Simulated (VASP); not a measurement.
# A VASP study of Na2B (PBEsol): structure first, properties next

Wanted: the relaxed cell of Na2B and its properties. The steps: rough relaxation of the start cell, relaxing cell and atoms (PBEsol), second relaxation, single point with fields (PBEsol), band structure (PBEsol), density of states (PBEsol), vibrations at Γ (PBEsol) and total and projected DOS (PBEsol), changed input. The cell is generated by rule, not measured, and may not be a known phase.

Method: PBEsol; plane waves and PAW (Na_pv, B); invented cell, in VASP 6.6.1.

**1. Set-up**

Before any relaxation, the start is as follows. It takes space group Cmmm (No. 65, orthorhombic). Conventional cell: a = 5.426 Å, b = 5.607 Å, c = 3.671 Å, α = 90.00°, β = 90.00°, γ = 90.00°. Nearest to Na lie 2 B at 1.95 Å. B has 4 Na at 1.95 Å nearest. Farther neighbours are not listed.

As a file:

```xyz
3
Lattice="2.7128 -2.8034 0.0000 2.7128 2.8034 0.0000 0.0000 0.0000 3.6709" Properties=species:S:1:pos:R:3 pbc="T T T"
Na    1.3564    1.4017    1.8355
Na    1.3564   -1.4017    1.8355
B     0.0000    0.0000    1.8355
```

**2. Rough relaxation of the start cell**

The start is only an estimate, so a cheap relaxation brings it near a minimum before any careful run. PBEsol restores the gradient expansion of exchange and is tuned for the cells of solids.

Input file INCAR:

```
SYSTEM = Na2B
PREC = Normal
ENCUT = 420
EDIFF = 1E-05
NELM = 60
ISMEAR = -1
SIGMA = 0.05
LREAL = .FALSE.
ALGO = Fast
GGA = PS
NBANDS = 14
LORBIT = 11
LWAVE = .FALSE.
LCHARG = .FALSE.
IBRION = 2
NSW = 40
ISIF = 3
EDIFFG = -0.04
```

Input file POSCAR:

```
Na2B
1.0
    2.7127986800     -2.8034367100      0.0000000000
    2.7127986800      2.8034367100      0.0000000000
    0.0000000000      0.0000000000      3.6709346900
Na B
2 1
Direct
    0.0000000000      0.5000000000      0.5000000000
    0.5000000000      0.0000000000      0.5000000000
    0.0000000000      0.0000000000      0.5000000000
```

Input file KPOINTS:

```
Automatic mesh
0
Gamma
4 4 5
0 0 0
```

The projector-augmented-wave data sets are Na_pv and B (PBE family, release 64).

Run with:

```console
mpirun -np 1 vasp_std
```

The log of the run:

```text
[banner, memory and clock lines left out]
running    1 mpi-ranks, on    1 nodes
 distrk:  each k-point on    1 cores,    1 groups
 distr:  one band on    1 cores,    1 groups

 POSCAR found type information on POSCAR NaB
 POSCAR found :  2 types and       3 ions
|                                                                             |
|               ----> ADVICE to this user running VASP <----                  |
|                                                                             |
|     You enforced a specific xc type in the INCAR file but a different       |
|     [... a line on the potential file left out ...]
|     I HOPE YOU KNOW WHAT YOU ARE DOING!                                     |
|                                                                             |

 LDA part: xc-table for (Slater+PW92), standard interpolation
 POSCAR, INCAR and KPOINTS ok, starting setup
 FFT: planning ... GRIDC
 FFT: planning ... GRID_SOFT
 FFT: planning ... GRID
 WAVECAR not read
 entering main loop
       N       E                     dE             d eps       ncg     rms          rms(c)
DAV:   1     0.119758542918E+03    0.11976E+03   -0.82952E+03   588   0.112E+03
DAV:   2     0.337725241557E+01   -0.11638E+03   -0.11337E+03   624   0.312E+02
DAV:   3    -0.264207924933E+01   -0.60193E+01   -0.58991E+01   726   0.803E+01
DAV:   4    -0.272807481637E+01   -0.85996E-01   -0.85891E-01   648   0.103E+01
DAV:   5    -0.272948178819E+01   -0.14070E-02   -0.14069E-02   738   0.134E+00    0.431E+00
RMM:   6    -0.152680927116E+01    0.12027E+01   -0.99540E-01   600   0.475E+00    0.124E+00
RMM:   7    -0.145798425212E+01    0.68825E-01   -0.34826E-01   593   0.314E+00    0.531E-01
RMM:   8    -0.145562668706E+01    0.23576E-02   -0.19891E-02   613   0.125E+00    0.152E-01
RMM:   9    -0.145488658567E+01    0.74010E-03   -0.47456E-03   596   0.592E-01    0.457E-02
RMM:  10    -0.145501595542E+01   -0.12937E-03   -0.15254E-03   608   0.321E-01    0.448E-02
RMM:  11    -0.145492403482E+01    0.91921E-04   -0.27756E-04   615   0.186E-01    0.643E-03
RMM:  12    -0.145493125925E+01   -0.72244E-05   -0.71302E-05   576   0.856E-02
   1 F= -.14549313E+01 E0= -.14416470E+01  d E =-.145493E+01
 curvature:   0.00 expect dE= 0.000E+00 dE for cont linesearch  0.000E+00
 trial: gam= 0.00000 g(F)=  0.391E-63 g(S)=  0.105E+02 ort = 0.000E+00 (trialstep = 0.100E+01)
 search vector abs. value=  0.105E+02
 bond charge predicted
       N       E                     dE             d eps       ncg     rms          rms(c)
DAV:   1    -0.221981675258E+02   -0.20743E+02   -0.90405E+02   690   0.673E+02    0.285E+01
RMM:   2    -0.104372938898E+02    0.11761E+02   -0.40781E+01   599   0.953E+01    0.147E+01
RMM:   3    -0.567495060859E+01    0.47623E+01   -0.12376E+01   600   0.571E+01    0.160E+00
RMM:   4    -0.552739718669E+01    0.14755E+00   -0.22003E+00   618   0.154E+01    0.566E-01
RMM:   5    -0.556587610709E+01   -0.38479E-01   -0.55558E-01   636   0.114E+01    0.472E-01
RMM:   6    -0.558364550219E+01   -0.17769E-01   -0.20160E-01   634   0.518E+00    0.350E-01
RMM:   7    -0.558268332451E+01    0.96218E-03   -0.70324E-02   605   0.426E+00    0.197E-02
RMM:   8    -0.558525909883E+01   -0.25758E-02   -0.25582E-02   623   0.189E+00    0.718E-02
RMM:   9    -0.558548825432E+01   -0.22916E-03   -0.39959E-03   653   0.977E-01    0.277E-02
RMM:  10    -0.558567723561E+01   -0.18898E-03   -0.15311E-03   662   0.473E-01    0.400E-02
RMM:  11    -0.558572274799E+01   -0.45512E-04   -0.31359E-04   532   0.206E-01    0.380E-02
RMM:  12    -0.558568601710E+01    0.36731E-04   -0.54617E-05   454   0.939E-02    0.309E-02
RMM:  13    -0.558564664554E+01    0.39372E-04   -0.36278E-05   491   0.923E-02    0.191E-02
RMM:  14    -0.558563230977E+01    0.14336E-04   -0.17411E-05   354   0.645E-02    0.103E-02
RMM:  15    -0.558562856135E+01    0.37484E-05   -0.39740E-06   331   0.309E-02
   2 F= -.55856286E+01 E0= -.55790590E+01  d E =-.413070E+01
[... from here on, the cycles between the ionic steps are left out ...]
   3 F= -.55925382E+01 E0= -.55857363E+01  d E =-.413761E+01
   4 F= -.56823221E+01 E0= -.56757473E+01  d E =-.897839E-01
   5 F= -.58082064E+01 E0= -.58015990E+01  d E =-.215668E+00
   6 F= -.60228451E+01 E0= -.60153756E+01  d E =-.430307E+00
   7 F= -.59816558E+01 E0= -.59733792E+01  d E =-.389118E+00
   8 F= -.59647280E+01 E0= -.59549834E+01  d E =-.372190E+00
   9 F= -.59800721E+01 E0= -.59719788E+01  d E =-.387534E+00
  10 F= -.59755360E+01 E0= -.59669675E+01  d E =0.453606E-02
  11 F= -.59898897E+01 E0= -.59816184E+01  d E =-.981758E-02
  12 F= -.59897927E+01 E0= -.59815004E+01  d E =-.972064E-02
  13 F= -.59898756E+01 E0= -.59815960E+01  d E =-.980353E-02
  14 F= -.59904818E+01 E0= -.59819233E+01  d E =-.606201E-03
 trial-energy change:   -0.000606  1 .order   -0.000809   -0.004250    0.002631
 step:   1.5475(harm=  1.6641)  dis= 0.00000  next Energy=    -5.991057 (dE=-0.118E-02)
 bond charge predicted
       N       E                     dE             d eps       ncg     rms          rms(c)
DAV:   1    -0.599315212678E+01   -0.26729E-02   -0.12115E-01   714   0.404E+00    0.368E-01
RMM:   2    -0.599180393760E+01    0.13482E-02   -0.26335E-03   606   0.625E-01    0.216E-01
RMM:   3    -0.599107257803E+01    0.73136E-03   -0.52632E-04   588   0.246E-01    0.232E-02
RMM:   4    -0.599106982594E+01    0.27521E-05   -0.82559E-05   601   0.114E-01
  15 F= -.59910698E+01 E0= -.59827087E+01  d E =-.119422E-02
 curvature:  -0.92 expect dE=-0.162E-03 dE for cont linesearch -0.280E-10
 trial: gam= 0.03396 g(F)=  0.000E+00 g(S)=  0.175E-03 ort =-0.232E-06 (trialstep = 0.247E+01)
 search vector abs. value=  0.177E-03
 reached required accuracy - stopping structural energy minimisation
```

Wall time 41 s (1 MPI rank of AMD EPYC 7R43, shared host); peak memory 0.09 GiB.

The logs omit lines about the potential files and the build; timing stands in the text.

Parts of OUTCAR (step 2):

```text
ion  position               nearest neighbor table
   1  0.000  0.500  0.500-   3 1.95   3 1.95   2 2.71   2 2.71
   2  0.500  0.000  0.500-   3 1.95   3 1.95   1 2.71   1 2.71
   3  0.000  0.000  0.500-   1 1.95   2 1.95   1 1.95   2 1.95

  LATTYP: Found a base centered orthorhombic cell.
 ALAT       =     5.4255973600
 B/A-ratio  =     1.0334112629
 C/A-ratio  =     0.6765954874

 Subroutine GETGRP returns: Found  8 space group operations
 (whereof  8 operations were pure point group operations)

The static configuration has the point symmetry D_2h.

 Found     21 irreducible k-points:

   k-points           NKPTS =     21   k-points in BZ     NKDIM =     21   number of bands    NBANDS=     14

   dimension x,y,z NGX =    20 NGY =   20 NGZ =   18
   dimension x,y,z NGXF=    40 NGYF=   40 NGZF=   36

   ENCUT  =  420.0 eV  30.87 Ry    5.56 a.u.   6.52  6.52  6.13*2*pi/ulx,y,z

   NELECT =      17.0000    total number of electrons

 k-points in reciprocal lattice and weights: Automatic mesh
   0.00000000  0.00000000  0.00000000       0.013
   0.25000000 -0.00000000  0.00000000       0.050
   0.50000000 -0.00000000  0.00000000       0.025
   0.25000000  0.25000000  0.00000000       0.025
   0.50000000  0.25000000  0.00000000       0.050
  -0.25000000  0.25000000  0.00000000       0.025
   0.50000000  0.50000000  0.00000000       0.013
   0.00000000  0.00000000  0.20000000       0.025
   0.25000000 -0.00000000  0.20000000       0.100
[...]
-0.25000000  0.25000000  0.40000000       0.050
   0.50000000  0.50000000  0.40000000       0.025

 average (electrostatic) potential at core
       1 -49.0267       2 -49.0267       3 -31.5541

 E-fermi :   2.7989

 k-point     1 :       0.0000    0.0000    0.0000
  band No.  band energies     occupation
    ...
      6     -22.7730      2.00000
      7      -6.4802      2.00000
      8      -0.0499      2.00000
      9      -0.0315      2.00000
     10       1.0366      2.00000
     11       5.2154      0.00000
     12       6.8283      0.00000
     13       6.9797      0.00000
     14       7.3949      0.00000

 k-point     2 :       0.2500   -0.0000    0.0000
  band No.  band energies     occupation
    ...
      6     -22.7732      2.00000
      7      -6.3691      2.00000
      8      -0.9590      2.00000
      9       0.0296      2.00000
     10       2.0289      2.00000
     11       4.9819      0.00000
     12       5.4075      0.00000
     13       6.8582      0.00000
     14       9.6312      0.00000

 k-point     3 :       0.5000   -0.0000    0.0000
  band No.  band energies     occupation
    ...
      5     -22.7737      2.00000
      6     -22.7737      2.00000
      7      -6.2467      2.00000
      8      -1.5256      2.00000
      9       0.1052      2.00000
     10       3.2646      0.00018
     11       3.6345      0.00000
     12       4.7641      0.00000
     13       8.8270      0.00000
     14      13.7709      0.00000

  Total       -0.0795345     -0.0071432     -0.0671783      0.0000000      0.0000000      0.0000000
  in kB       -2.2708883     -0.2039547     -1.9180914      0.0000000      0.0000000      0.0000000
  external PRESSURE =      -1.4643115 kB  Pullay stress =       0.0000000 kB

  energy-cutoff  :      420.00
  volume of cell :       56.11
      direct lattice vectors                 reciprocal lattice vectors
     3.601191910 -3.632262453  0.000000000     0.138842920 -0.137655251  0.000000000
     3.601191910  3.632262453  0.000000000     0.138842920  0.137655251  0.000000000
     0.000000000  0.000000000  2.144947793     0.000000000  0.000000000  0.466211813

 POSITION                                       TOTAL-FORCE (eV/Angst)
 -----------------------------------------------------------------------------------
      1.80060      1.81613      1.07247         0.000000      0.000000      0.000000
      1.80060     -1.81613      1.07247         0.000000      0.000000      0.000000
      0.00000      0.00000      1.07247         0.000000      0.000000      0.000000
 -----------------------------------------------------------------------------------
    total drift:                               -0.000000      0.000000      0.000000

  FREE ENERGIE OF THE ION-ELECTRON SYSTEM (eV)
  ---------------------------------------------------
  free  energy   TOTEN  =        -5.9910698259 eV

  energy  without entropy=       -5.9743475556  energy(sigma->0) =       -5.98270869

 reached required accuracy - stopping structural energy minimisation

 total charge
# of ion       s       p       d       tot
------------------------------------------
    1        0.113   6.010   0.000   6.122
    2        0.113   6.010   0.000   6.122
    3        0.692   0.818   0.000   1.510
--------------------------------------------------
tot          0.917  12.838   0.000  13.755

[... 3 further parts left out ...]
```

This run has no spin polarisation. Its electron count is odd, so without a moment it is a metal by construction. The k-mesh is coarse for a metal. This relaxation is a rough one on cheap settings, only to bring the start near its minimum. The PAW data sets were made with PBE, which is usual practice but a small mismatch for other functionals. The run keeps the 8 symmetry operations of its start, so it cannot find a distortion of lower symmetry.

The steps of the relaxation:

| step | energy less that of the first step (eV) | largest force (eV/Å) | pressure (GPa) | volume (Å³) |
| --- | --- | --- | --- | --- |
| 1 | 0.0000 | 0.0000 | 31.86 | 55.84 |
| 2 | -4.1307 | 0.0000 | -0.80 | 88.86 |
| 3 | -4.1376 | 0.0000 | -1.21 | 90.22 |
| 4 | -4.2274 | 0.0000 | -1.51 | 86.90 |
| 5 | -4.3533 | 0.0000 | -1.46 | 82.28 |
| 6 | -4.5679 | 0.0000 | -0.66 | 73.06 |
| 7 | -4.5267 | 0.0000 | 1.09 | 54.69 |
| 8 | -4.5098 | 0.0000 | 1.90 | 52.67 |
| 9 | -4.5251 | 0.0000 | 1.54 | 53.99 |
| 10 | -4.5206 | 0.0000 | -1.69 | 58.15 |
| 11 | -4.5350 | 0.0000 | 0.15 | 55.84 |
| 12 | -4.5349 | 0.0000 | -0.26 | 56.03 |
| 13 | -4.5349 | 0.0000 | -0.05 | 55.92 |
| 14 | -4.5356 | 0.0000 | 0.02 | 56.26 |
| 15 | -4.5361 | 0.0000 | -0.15 | 56.11 |

| cell as run | before | after | change |
| --- | --- | --- | --- |
| a (Å) | 3.901 | 5.115 | +31.1 % |
| b (Å) | 3.901 | 5.115 | +31.1 % |
| c (Å) | 3.671 | 2.145 | -41.6 % |
| γ (°) | 91.88 | 90.49 | -1.5 % |
| volume (Å³/atom) | 18.61 | 18.70 | +0.5 % |

The relaxed structure:

```xyz
3
Lattice="3.6012 -3.6323 0.0000 3.6012 3.6323 0.0000 0.0000 0.0000 2.1449" Properties=species:S:1:pos:R:3 pbc="T T T"
Na    1.8006    1.8161    1.0725
Na    1.8006   -1.8161    1.0725
B     0.0000    0.0000    1.0725
```

Numbers from this step:

```yaml
electrons: 17
bands: 14
irreducible_k_points: 21
symmetry_operations: 8
free_energy_toten: -5.991 eV
energy_at_zero_smearing: -5.983 eV
fermi_energy: 2.799 eV
pressure: -0.1464 GPa
metallic: yes
scf_cycles_over_all_ionic_steps: 116
```

It ends with forces that vanish by symmetry and a pressure of -0.15 GPa.

(Continued in part 2 of 5.)

[Lines on the potential files, build, host, timing and source positions are cut from VASP's logs without a mark.]

[Logs are printed without paths, hosts, clocks, repeated set-up lines and the standing remarks that a program may print on its own settings, such as how far it seeks lower states.]

[Hosts, paths, dates, database ids (printed as entryN), source tags and the programs' standing remarks are cut or masked in the printed files.]

[A measured line is paired with the nearest computed mode of its activity, which favours agreement.]

[In band tables of VASP the shares of atoms and orbitals are scaled to a sum of 1 inside the atoms' spheres.]
